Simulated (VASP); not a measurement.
# A VASP study of CsNaBr2 (PBE + TS): structure first, properties next, part 2 of 6

What structure does CsNaBr2 take at this level, and what are its properties? The cell is invented: it takes the structure of a Materials Project entry for NaCl (space group 225 there), with some of its atoms replaced by other elements, volume scaled by an estimate. It may not be a known or stable phase.

VASP 6.6.1, plane waves and PAW; the level of theory is named at each step.

Still holding for the runs below: Plain TS starts from free neutral atoms, whose polarisability is far too large for alkali and alkaline-earth ions, so it can overbind such cells badly.

So far, gap on the k-mesh (eV): step 2 (rough relaxation of the start cell) 3.93. The relaxed cell has a = 3.959, c = 23.601 Å (conventional setting).

**3. Relaxing cell and atoms (PBE + TS)**

Level of this step: PBE with TS; plane waves and PAW (Cs_sv, Br, Na_pv); invented cell (VASP).

Properties are meant for the cell that this level of theory prefers, so cell and atoms are relaxed first (ISIF = 3) until forces and stress are small; EDIFFG sets the threshold.

Input file INCAR:

```
SYSTEM = CsNaBr2
PREC = Accurate
ENCUT = 400
EDIFF = 1E-06
NELM = 100
ISMEAR = -1
SIGMA = 0.05
LREAL = .FALSE.
ALGO = Normal
GGA = PE
IVDW = 20
NBANDS = 21
LORBIT = 11
LWAVE = .FALSE.
LCHARG = .FALSE.
KPAR = 2
IBRION = 2
NSW = 60
ISIF = 3
EDIFFG = -0.01
```

Input file POSCAR:

```
CsNaBr2
1.0
    1.9796927495      1.1429761172      7.8668717198
   -1.9796927495      1.1429761172      7.8668717198
    0.0000000000     -2.2859522344      7.8668717198
Cs Br Na
1 2 1
Direct
    0.0000000000      0.0000000000      0.0000000000
    0.7681663207      0.7681663207      0.7681663207
    0.2318336793      0.2318336793      0.2318336793
    0.5000000000      0.5000000000      0.5000000000
```

Input file KPOINTS:

```
Automatic mesh
0
Gamma
8 8 8
0 0 0
```

PAW data sets: Cs_sv, Br and Na_pv (PBE family, release 64).

Launch:

```
> mpirun -np 2 vasp_std
```

Numbers of over 12 decimals in the logs are rounded to 6 here.

The program printed:

```text
[... set-up lines as in an earlier step ...]
 entering main loop
       N       E                     dE             d eps       ncg     rms          rms(c)
DAV:   1     0.219902996238E+03    0.21990E+03   -0.12086E+04  2730   0.112E+03
DAV:   2     0.685479364160E+01   -0.21305E+03   -0.20128E+03  3439   0.266E+02
DAV:   3    -0.110357960441E+02   -0.17891E+02   -0.17810E+02  3293   0.853E+01
DAV:   4    -0.113811494530E+02   -0.34535E+00   -0.34475E+00  3423   0.136E+01
DAV:   5    -0.113873778090E+02   -0.62284E-02   -0.62275E-02  3347   0.173E+00    0.302E+00
DAV:   6    -0.110526744255E+02    0.33470E+00   -0.51135E-01  3320   0.358E+00    0.181E+00
DAV:   7    -0.110008522861E+02    0.51822E-01   -0.35830E-01  3583   0.285E+00    0.937E-01
DAV:   8    -0.110072309519E+02   -0.63787E-02   -0.33048E-02  3195   0.109E+00    0.156E-01
DAV:   9    -0.110070435881E+02    0.18736E-03   -0.19451E-03  3675   0.262E-01    0.903E-02
DAV:  10    -0.110073914509E+02   -0.34786E-03   -0.60180E-04  3050   0.158E-01    0.196E-02
DAV:  11    -0.110074101912E+02   -0.18740E-04   -0.51332E-05  3338   0.478E-02    0.794E-03
DAV:  12    -0.110074126493E+02   -0.24581E-05   -0.45534E-06  3078   0.152E-02    0.249E-03
DAV:  13    -0.110074129193E+02   -0.26997E-06   -0.91895E-07  2839   0.515E-03
 augmentation electrons   30.127117
 total        electrons   30.127117
 augmentation electrons   276.759721237421
 total        electrons   276.759721237421
 augmentation electrons -0.255492
 soft         electrons   30.382608
 total        electrons   30.127116
 translations:           2           2           2
   1 F= -.16241080E+02 E0= -.16241080E+02  d E =-.162411E+02
 curvature:   0.00 expect dE= 0.000E+00 dE for cont linesearch  0.000E+00
 trial: gam= 0.00000 g(F)=  0.444E-04 g(S)=  0.563E-03 ort = 0.000E+00 (trialstep = 0.100E+01)
 search vector abs. value=  0.607E-03
 bond charge predicted
       N       E                     dE             d eps       ncg     rms          rms(c)
DAV:   1    -0.109878376316E+02    0.19575E-01   -0.61237E-02  3063   0.194E+00    0.241E-01
DAV:   2    -0.109863861344E+02    0.14515E-02   -0.23494E-03  3205   0.351E-01    0.119E-01
DAV:   3    -0.109859384743E+02    0.44766E-03   -0.13549E-03  3136   0.231E-01    0.394E-02
DAV:   4    -0.109859312098E+02    0.72646E-05   -0.28698E-05  3225   0.373E-02    0.207E-02
DAV:   5    -0.109859306535E+02    0.55624E-06   -0.65821E-06  3243   0.167E-02
 augmentation electrons   30.124508
 total        electrons   30.124508
 augmentation electrons   274.582308713438
 total        electrons   274.582308713438
 augmentation electrons -0.258402
 soft         electrons   30.382910
 total        electrons   30.124507
 translations:           2           2           2
   2 F= -.16243509E+02 E0= -.16243509E+02  d E =-.242921E-02
[...]
3 F= -.16243455E+02 E0= -.16243455E+02  d E =-.237478E-02
[...]
4 F= -.16243176E+02 E0= -.16243176E+02  d E =-.209641E-02
[...]
5 F= -.16243105E+02 E0= -.16243105E+02  d E =0.710965E-04
 ZBRENT: can't locate minimum, use default step
 trial-energy change:    0.000071  1 .order   -0.000089   -0.000102   -0.000077
 step:   3.8581(harm=  3.9671)  dis= 0.00402  next Energy=   -16.243385 (dE=-0.209E-03)
 bond charge predicted
       N       E                     dE             d eps       ncg     rms          rms(c)
DAV:   1    -0.110088711880E+02   -0.14501E-01   -0.79643E-02  2855   0.188E+00    0.206E-01
DAV:   2    -0.110082719467E+02    0.59924E-03   -0.27899E-03  3065   0.347E-01    0.108E-01
DAV:   3    -0.110079749338E+02    0.29701E-03   -0.53027E-04  3225   0.153E-01    0.406E-02
DAV:   4    -0.110079508458E+02    0.24088E-04   -0.49290E-05  3274   0.421E-02    0.163E-02
DAV:   5    -0.110079481328E+02    0.27130E-05   -0.51913E-06  3099   0.142E-02    0.337E-03
DAV:   6    -0.110079482379E+02   -0.10507E-06   -0.28927E-07  1810   0.384E-03
 augmentation electrons   30.119689
 total        electrons   30.119689
 augmentation electrons   270.874854242166
 total        electrons   270.874854242166
 augmentation electrons -0.262742
 soft         electrons   30.382431
 total        electrons   30.119688
 translations:           2           2           2
   6 F= -.16242805E+02 E0= -.16242805E+02  d E =0.371392E-03
 curvature:  -2.24 expect dE=-0.210E-04 dE for cont linesearch -0.119E-05
 trial: gam= 0.00000 g(F)=  0.119E-06 g(S)=  0.923E-05 ort =-0.795E-05 (trialstep = 0.154E+01)
 search vector abs. value=  0.935E-05
 reached required accuracy - stopping structural energy minimisation
```

It took 4.7 min on 2 MPI ranks of Intel Xeon 6975P-C (Granite Rapids), shared host; peak memory 0.91 GiB.

From OUTCAR (step 3):

```text
  LATTYP: Found a trigonal (rhomboedric) cell.
 ALAT       =     8.1922676008
 COS(alpha) =     0.8832068638

The static configuration has the point symmetry D_3d.

 Found     65 irreducible k-points:

   k-points           NKPTS =     65   k-points in BZ     NKDIM =     65   number of bands    NBANDS=     21

   dimension x,y,z NGX =    54 NGY =   54 NGZ =   54
   dimension x,y,z NGXF=   108 NGYF=  108 NGZF=  108

   ENCUT  =  400.0 eV  29.40 Ry    5.42 a.u.  13.36 13.36 13.36*2*pi/ulx,y,z

   NELECT =      30.0000    total number of electrons

 E-fermi :   2.1286

 k-point     1 :       0.0000    0.0000    0.0000
  band No.  band energies     occupation
    ...
     11       0.6911      2.00000
     12       0.6911      2.00000
     13       0.9556      2.00000
     14       1.0818      2.00000
     15       1.0818      2.00000
     16       5.1691      0.00000
     17       6.7574      0.00000
     18       7.7998      0.00000
     19       7.7998      0.00000
     20       7.8621      0.00000
    ...

 k-point     2 :       0.1250   -0.0000   -0.0000
  band No.  band energies     occupation
    ...
     11       0.4326      2.00000
     12       0.6204      2.00000
     13       0.6333      2.00000
     14       0.8401      2.00000
     15       1.0251      2.00000
     16       5.6223      0.00000
     17       7.1887      0.00000
     18       7.3792      0.00000
     19       8.1820      0.00000
     20       8.4614      0.00000
    ...

  Hirshfeld charges:
            ion         q(e)
   ------------------------------
      1     Cs       0.22803665
      2     Br      -0.18525307
      3     Br      -0.18525307
      4     Na       0.14246949

  Number of pair interactions contributing to vdW energy:   48988

  Edisp (eV):   -5.23486

  Total      -0.01677    -0.01677    -0.01423     0.00000     0.00000     0.00000
  in kB      -0.25156    -0.25156    -0.21349     0.00000     0.00000     0.00000
  external pressure =       -0.24 kB  Pullay stress =        0.00 kB

  energy-cutoff  :      400.00
  volume of cell :      106.83
      direct lattice vectors                 reciprocal lattice vectors
     1.976027624  1.140860056  7.897837125     0.253032900  0.146088616  0.042205648
    -1.976027624  1.140860056  7.897837125    -0.253032900  0.146088616  0.042205648
     0.000000000 -2.281720112  7.897837125     0.000000000 -0.292177232  0.042205648

 POSITION                                       TOTAL-FORCE (eV/Angst)
 -----------------------------------------------------------------------------------
      0.00000      0.00000     23.69351        -0.000000      0.000000     -0.000000
      0.00000      0.00000     18.19567         0.000000     -0.000000     -0.001109
      0.00000      0.00000      5.49784         0.000000      0.000000      0.001109
      0.00000      0.00000     11.84676         0.000000      0.000000     -0.000000
 -----------------------------------------------------------------------------------
    total drift:                                0.000000     -0.000000      0.000000

  FREE ENERGIE OF THE ION-ELECTRON SYSTEM (eV)
  ---------------------------------------------------
  free  energy   TOTEN  =       -16.2428049125 eV

  energy  without entropy=      -16.2428049125  energy(sigma->0) =      -16.24280491

 total charge
# of ion       s       p       d       tot
------------------------------------------
    1        1.851   4.712   0.069   6.633
    2        1.605   3.355   0.006   4.966
    3        1.605   3.355   0.006   4.966
    4        0.064   6.001   0.000   6.065
--------------------------------------------------
tot          5.125  17.424   0.081  22.630

[... 2 parts as in an earlier step ...]

[... 7 further parts left out ...]
```

CONTCAR:

```
CsNaBr2
   1.00000000000000
     1.9760276235771943    1.1408600558987512    7.8978371253929733
    -1.9760276235771943    1.1408600558987512    7.8978371253929733
     0.0000000000000000   -2.2817201117975023    7.8978371253929733
  Cs              Br              Na
     1     2     1
Direct
     1.0000000000000000    1.0000000000000000    1.0000000000000000
     0.7679599388378361    0.7679599388378361    0.7679599388378361
     0.2320400611621638    0.2320400611621638    0.2320400611621638
     0.5000000000000000    0.5000000000000000    0.5000000000000000
```

Relaxation path:

```tsv
step	energy less that of the first step (eV)	largest force (eV/Å)	pressure (GPa)	volume (Å³)
1	0.0000	0.0215	-0.13	106.80
2	-0.0024	0.0180	0.10	106.46
3	-0.0024	0.0177	0.10	106.46
4	-0.0021	0.0187	0.05	106.52
5	-0.0020	0.0142	0.03	106.60
6	-0.0017	0.0011	-0.02	106.83
```

```tsv
conventional cell, symmetrised	before	after	change
a (Å)	3.959	3.952	-0.2 %
b (Å)	3.959	3.952	-0.2 %
c (Å)	23.601	23.694	+0.4 %
volume (Å³/atom)	26.70	26.71	+0.0 %
```

Final coordinates:

```xyz
4
Lattice="1.9760 1.1409 7.8978 -1.9760 1.1409 7.8978 0.0000 -2.2817 7.8978" Properties=species:S:1:pos:R:3 pbc="T T T"
Cs    0.0000    0.0000    0.0000
Br    0.0000    0.0000   18.1957
Br    0.0000    0.0000    5.4978
Na    0.0000    0.0000   11.8468
```

Numbers from this step:

| Quantity | Value |
| --- | --- |
| irreducible k-points | 65 |
| Fermi energy | 2.129 eV |
| pressure | -0.02389 GPa |
| SCF cycles over all ionic steps | 35 |
| gap on the k-mesh | 3.904 eV |
| least direct gap on the k-mesh | 4.087 eV |

It ends with a largest force of 0.001 eV/Å and a pressure of -0.02 GPa.

(Part 2 of 6 ends here.)

[Lines on the potential files, build, host, timing and source positions are cut from VASP's logs without a mark.]

[Logs are printed without paths, hosts, clocks, repeated set-up lines and the standing remarks that a program may print on its own settings, such as how far it seeks lower states.]

[Hosts, paths, dates, database ids (printed as entryN), source tags and the programs' standing remarks are cut or masked in the printed files.]

[A measured line is paired with the nearest computed mode of its activity, which favours agreement.]

[In band tables of VASP the shares of atoms and orbitals are scaled to a sum of 1 inside the atoms' spheres.]
